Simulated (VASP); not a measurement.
A cell of Yb (fcc) near equilibrium:

```yaml
crystal:
  lattice:
    - [0.00000, 2.71147, 2.71147]
    - [2.71147, 0.00000, 2.71147]
    - [2.71147, 2.71147, 0.00000]
  atoms:
    - { symbol: Yb, position: [0.00000, 0.00000, 0.00000] }
```

Computed with PBE GGA, VASP's PBE PAW potentials (set 64) (plane waves; VASP).

The full 4f shell of divalent Yb is frozen in the core of the potential, so the 4f levels are missing from the bands. A full shell carries no magnetic moment.

```csv
run,ΔE (meV/atom),σxx,σyy,σzz,"largest shear component, with its sign (GPa)",largest force (eV/Å)
as it is,0.0,0.02,0.02,0.02,0.00,0.000
after one change,1.8,0.36,0.54,0.54,0.00,0.000
```
Stress is in GPa, positive when the cell is compressed.

Question: Which change was made?
A) isotropic strain of +1.5 %
B) isotropic strain of +2.0 %
C) uniaxial strain of +2.0 % along y
D) biaxial strain of -1.5 % in the yz plane

Answer: D, biaxial strain of -1.5 % in the yz plane

The crystal is elemental Yb in the fcc structure.
